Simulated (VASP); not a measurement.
These are exact exchange on PBE orbitals, VASP's PBE PAW potentials (set 64) (plane waves; VASP 6.6.1) values and carry that method's errors.

A VASP calculation is set up with these files.

### INCAR
```
AEXX = 1.0
AGGAC = 0.0
ALDAC = 0.0
ALGO = Eigenval
EDIFF = 1E-8
ENCUT = 500
GGA = PE
ISMEAR = 0
ISYM = 3
LASPH = .True.
LCHARG = .False.
LHFCALC = .True.
LREAL = .False.
LWAVE = .False.
NELM = 1
PREC = Normal
PRECFOCK = Normal
SIGMA = 0.01
SYSTEM = BP
```

File KPOINTS:
```
Regular mesh
0
gamma
6 6 6
0 0 0
```

**POSCAR**
```
BP
2.3289870
  0.0000000000   1.0000000000   1.0000000000
  1.0000000000   0.0000000000   1.0000000000
  1.0000000000   1.0000000000   0.0000000000
B P
1 1
Cartesian
  0.0000000000   0.0000000000   0.0000000000
  0.5000000000   0.5000000000   0.5000000000
```

POTCAR, in this order: B_GW P_GW (PBE.64 set). Program: vasp_std. Read from the step before: WAVECAR.

Output

OUTCAR:
```
 ion  position               nearest neighbor table
   1  0.000  0.000  0.000-   2 2.02   2 2.02   2 2.02   2 2.02
   2  0.250  0.250  0.250-   1 2.02   1 2.02   1 2.02   1 2.02
  LATTYP: Found a face centered cubic cell.
 ALAT       =     4.6579740000
 Subroutine PRICEL returns:
 Original cell was already a primitive cell.
 Subroutine GETGRP returns: Found 24 space group operations
The static configuration has the point symmetry T_d .
The dynamic configuration has the point symmetry T_d .
 Subroutine INISYM returns: Found 24 space group operations
 Subroutine IBZKPT returns following result:
 Found     16 irreducible k-points:

 Following reciprocal coordinates:
            Coordinates               Weight
  0.000000  0.000000  0.000000      1.000000
  0.166667  0.000000  0.000000      8.000000
  0.333333  0.000000  0.000000      8.000000
  0.500000  0.000000  0.000000      4.000000
  0.166667  0.166667  0.000000      6.000000
  0.333333  0.166667  0.000000     24.000000
  0.500000  0.166667  0.000000     24.000000
 -0.333333  0.166667  0.000000     24.000000
 -0.166667  0.166667  0.000000     12.000000
  0.333333  0.333333  0.000000      6.000000
  0.500000  0.333333  0.000000     24.000000
 -0.333333  0.333333  0.000000     12.000000
  0.500000  0.500000  0.000000      3.000000
  0.500000  0.333333  0.166667     24.000000
 -0.333333  0.333333  0.166667     24.000000
 -0.333333  0.500000  0.166667     12.000000
 Subroutine IBZKPT_HF returns following result:
   k-points           NKPTS =     16   k-points in BZ     NKDIM =    216   number of bands    NBANDS=      8
   number of dos      NEDOS =    301   number of ions     NIONS =      2
   total plane-waves  NPLWV =   5832
   dimension x,y,z NGX =    18 NGY =   18 NGZ =   18
   dimension x,y,z NGXF=    36 NGYF=   36 NGZF=   36
   ions per type =               1   1
   PREC   = normal    normal or accurate (medium, high low for compatibility)
...
```

File OSZICAR:
```
       N       E                     dE             d eps       ncg     rms          rms(c)
EIG:   1    -0.208813021910E+02   -0.20881E+02    0.00000E+00     0   0.000E+00
   1 F= -.20881302E+02 E0= -.20881302E+02  d E =-.422189E-13
```

### OUTCAR
```
------------------------ aborting loop because EDIFF is reached ----------------------------------------
  volume of cell :       25.27
      direct lattice vectors                 reciprocal lattice vectors
     0.000000000  2.328987000  2.328987000    -0.214685612  0.214685612  0.214685612
     2.328987000  0.000000000  2.328987000     0.214685612 -0.214685612  0.214685612
     2.328987000  2.328987000  0.000000000     0.214685612  0.214685612 -0.214685612
  FREE ENERGIE OF THE ION-ELECTRON SYSTEM (eV)
  ---------------------------------------------------
  free  energy   TOTEN  =       -20.8813021910 eV

  energy  without entropy=      -20.8813021910  energy(sigma->0) =      -20.88130219

  exchange ACFDT corr.  =        -0.00000000  see jH, gK, PRB 81, 115126
```
(Selected blocks of OUTCAR.)

File OUTCAR:
```
 val. band max:        4.6585107271   @ k =   0.0000   0.0000   0.0000

 cond. band min:      12.0059944300   @ k =   0.3333   0.3333   0.0000


 Fermi energy:         6.3033711130

 k-point     1 :       0.0000    0.0000    0.0000
  band No.  band energies     occupation
      1     -16.7549      2.00000
      2       4.6585      2.00000
      3       4.6585      2.00000
      4       4.6585      2.00000
      5      14.4645      0.00000
      6      14.4645      0.00000
      7      14.4645      0.00000
      8      18.6886      0.00000

 k-point     2 :       0.1667    0.0000    0.0000
  band No.  band energies     occupation
      1     -16.1059      2.00000
      2       0.8647      2.00000
      3       3.8483      2.00000
      4       3.8483      2.00000
      5      15.0082      0.00000
      6      15.6150      0.00000
      7      15.6150      0.00000
      8      20.5723      0.00000

 k-point     3 :       0.3333    0.0000    0.0000
  band No.  band energies     occupation
      1     -14.2626      2.00000
      2      -4.6669      2.00000
      3       2.6767      2.00000
      4       2.6767      2.00000
      5      14.7327      0.00000
      6      16.4637      0.00000
      7      16.4637      0.00000
      8      22.8854      0.00000

 k-point     4 :       0.5000    0.0000    0.0000
  band No.  band energies     occupation
      1     -12.4875      2.00000
      2      -7.7661      2.00000
      3       2.2357      2.00000
      4       2.2357      2.00000
      5      14.5566      0.00000
      6      16.3216      0.00000
      7      16.3216      0.00000
      8      22.7874      0.00000

 k-point     5 :       0.1667    0.1667    0.0000
  band No.  band energies     occupation
      1     -15.8866      2.00000
      2       1.8005      2.00000
      3       2.5051      2.00000
      4       2.5051      2.00000
      5      13.2718      0.00000
      6      17.5287      0.00000
      7      17.5287      0.00000
...
```

The energy is the Hartree–Fock energy of the PBE orbitals, with no correlation energy in it, on a 6 × 6 × 6 mesh whose convergence was not tested here.

The compound is BP in the zinc blende structure. This cell is one point of a volume scan, at 1.08 of the reference volume.
